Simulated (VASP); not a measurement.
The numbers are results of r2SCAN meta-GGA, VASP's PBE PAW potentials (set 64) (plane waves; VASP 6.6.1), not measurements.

Input for VASP

File POSCAR:
```
N atom
1
   12.0000000000     0.0000000000     0.0000000000
    0.0000000000    12.5000000000     0.0000000000
    0.0000000000     0.0000000000    13.0000000000
N
1
Direct
  0.0000000000   0.0000000000   0.0000000000
```

### INCAR
```
# general
SYSTEM  = N atom
PREC    = Normal
ENCUT   = 520   # plane-wave cut-off (eV)
LREAL   = .FALSE.   # projection in real space or not
LASPH   = .TRUE.
ISYM    = 0

# electronic loop
EDIFF   = 1E-6
NELM    = 200
ALGO    = All
LMIXTAU = .TRUE.

# smearing
ISMEAR  = 0   # Gaussian
SIGMA   = 0.01

# functional
METAGGA = R2SCAN

# spin
ISPIN   = 2
MAGMOM  = 3
NUPDOWN = 3

# output
LWAVE   = .FALSE.
LCHARG  = .FALSE.
LORBIT  = 10
```

KPOINTS:
```
K-points
0
gamma
  1 1 1
```

POTCAR, in this order: N (PBE.64 set). Program: vasp_gam. Read from the step before: WAVECAR.

Output

**OUTCAR**
```
 ion  position               nearest neighbor table
   1  0.000  0.000  0.000-
 Subroutine IBZKPT returns following result:
 Found      1 irreducible k-points:

 Following reciprocal coordinates:
            Coordinates               Weight
  0.000000  0.000000  0.000000      1.000000
   k-points           NKPTS =      1   k-points in BZ     NKDIM =      1   number of bands    NBANDS=      8
   number of dos      NEDOS =    301   number of ions     NIONS =      1
   total plane-waves  NPLWV = 392000
   dimension x,y,z NGX =    70 NGY =   70 NGZ =   80
   dimension x,y,z NGXF=   140 NGYF=  140 NGZF=  160
   ions per type =               1
   PREC   = normal    normal or accurate (medium, high low for compatibility)
   ISTART =      1    job   : 0-new  1-cont  2-samecut
   ICHARG =      0    charge: 1-file 2-atom 10-const
   ISPIN  =      2    spin polarized calculation?
   LNONCOLLINEAR =      F non collinear calculations
   LSORBIT =      F    spin-orbit coupling
   INIWAV =      1    electr: 0-lowe 1-rand  2-diag
   ENCUT  =  520.0 eV  38.22 Ry    6.18 a.u.  22.31 23.24 24.17*2*pi/ulx,y,z
   NELM   =    200;   NELMIN=  2; NELMDL=  0     # of ELM steps
   EDIFF  = 0.1E-05   stopping-criterion for ELM
   LREAL  =      F    real-space projection
   NLSPLINE    = F    spline interpolate recip. space projectors
   LMAXMIX     =    2 max onsite mixed and CHGCAR
   VOSKOWN=      0    Vosko Wilk Nusair interpolation
   EDIFFG = 0.1E-04   stopping-criterion for IOM
   NSW    =      0    number of steps for IOM
   NBLOCK =      1;   KBLOCK =      1    inner block; outer block
   IBRION =     -1    ionic relax: 0-MD 1-quasi-New 2-CG
   NFREE  =      0    steps in history (QN), initial steepest desc. (CG)
   ISIF   =      2    stress and relaxation
   ISYM   =      0    0-nonsym 1-usesym 2-fastsym
   TEIN   =    0.0    initial temperature
   TEBEG  =    0.0;   TEEND  =   0.0 temperature during run
   SMASS  =  -3.00    Nose mass-parameter (am)
   PSTRESS=    0.0 pullay stress
   NELECT =       5.0000    total number of electrons
   EFERMI =   0.00;   METHOD = LEGACY
   ISMEAR =     0;   SIGMA  =   0.01  broadening in eV -4-tet -1-fermi 0-gaus
   IALGO  =     58    algorithm
   LDIAG  =      T    sub-space diagonalisation (order eigenvalues)
   IMIX   =      4    mixing-type and parameters
     AMIX     =   0.40;   BMIX     =  1.00
     AMIX_MAG =   1.60;   BMIX_MAG =  1.00
     AMIN     =   0.10
   METAGGA = R2SCAN    functional components
   VOSKOWN =     0    Vosko Wilk Nusair interpolation
   LHFCALC =     F    Hartree Fock is set to
   LHFONE  =     F    Hartree Fock one center treatment
   AEXX    =    0.0000 exact exchange contribution
   IVDW    =     0    specifies the selected vdW correction
   LEPSILON=     F    determine dielectric tensor
   LRPA    =     F    only Hartree local field effects (RPA)
  energy-cutoff  :      520.00
  volume of cell :     1950.00
      direct lattice vectors                 reciprocal lattice vectors
    12.000000000  0.000000000  0.000000000     0.083333333  0.000000000  0.000000000
     0.000000000 12.500000000  0.000000000     0.000000000  0.080000000  0.000000000
     0.000000000  0.000000000 13.000000000     0.000000000  0.000000000  0.076923077
 k-point     1 :   0.0000 0.0000 0.0000  plane waves:   26244
 maximum number of plane-waves:     26244
```

OSZICAR:
```
       N       E                     dE             d eps       ncg     rms           ort
SDA:   1    -0.440800013770E+01   -0.44080E+01    0.00000E+00     8   0.708E-01   0.000E+00
CGA:   2    -0.442760983281E+01   -0.19610E-01   -0.19554E-01     8   0.128E-01   0.135E-02
CGA:   3    -0.443069472613E+01   -0.30849E-02   -0.30808E-02     8   0.299E-02   0.158E-03
CGA:   4    -0.443152205633E+01   -0.82733E-03   -0.79849E-03     8   0.705E-03   0.314E-03
CGA:   5    -0.443179322782E+01   -0.27117E-03   -0.30937E-03     8   0.395E-03  -0.156E-03
CGA:   6    -0.443188251950E+01   -0.89292E-04   -0.96665E-04     8   0.996E-04  -0.642E-04
CGA:   7    -0.443190433554E+01   -0.21816E-04   -0.21446E-04     8   0.280E-04   0.886E-05
SDA:   8    -0.443191091128E+01   -0.65757E-05   -0.67989E-05     8   0.997E-05   0.891E-05
SDA:   9    -0.443191545979E+01   -0.45485E-05   -0.46024E-05     8   0.345E-05   0.366E-05
CGA:  10    -0.443191856127E+01   -0.31015E-05   -0.33257E-05     8   0.338E-05  -0.801E-06
CGA:  11    -0.443192009241E+01   -0.15311E-05   -0.15452E-05     8   0.387E-06  -0.803E-06
SDA:  12    -0.443192024903E+01   -0.15662E-06   -0.15758E-06     8   0.293E-06   0.238E-06
   1 F= -.44319202E+01 E0= -.44319202E+01  d E =-.210227E-24  mag=     3.0000
```

### OUTCAR
```
------------------------ aborting loop because EDIFF is reached ----------------------------------------
  FORCE on cell =-STRESS in cart. coord.  units (eV):
  Direction    XX          YY          ZZ          XY          YZ          ZX
  --------------------------------------------------------------------------------------
  Total       -0.0234089     -0.0247547     -0.0330647      0.0000016     -0.0002973     -0.0003283
  in kB       -0.0192334     -0.0203392     -0.0271670      0.0000014     -0.0002443     -0.0002698
  external PRESSURE =      -0.0222465 kB  Pullay stress =       0.0000000 kB
  volume of cell :     1950.00
      direct lattice vectors                 reciprocal lattice vectors
    12.000000000  0.000000000  0.000000000     0.083333333  0.000000000  0.000000000
     0.000000000 12.500000000  0.000000000     0.000000000  0.080000000  0.000000000
     0.000000000  0.000000000 13.000000000     0.000000000  0.000000000  0.076923077
 POSITION                                       TOTAL-FORCE (eV/Angst)
 -----------------------------------------------------------------------------------
      0.00000      0.00000      0.00000        -0.000000      0.000001      0.000000
 -----------------------------------------------------------------------------------
    total drift:                               -0.000000      0.000001      0.000000
  FREE ENERGIE OF THE ION-ELECTRON SYSTEM (eV)
  ---------------------------------------------------
  free  energy   TOTEN  =        -4.4319202490 eV

  energy  without entropy=       -4.4319202490  energy(sigma->0) =       -4.43192025

 total charge

# of ion       s       p       d       tot
------------------------------------------
    1        1.359   1.940   0.000   3.299

 magnetization (x)

# of ion       s       p       d       tot
------------------------------------------
    1        0.048   1.940   0.000   1.988
```
(Selected blocks of OUTCAR.)

The total moment was held at 3 μB: three unpaired electrons half-fill the 2p shell, as in nitrogen's quartet ground state.

The cell is a free atom in a box.
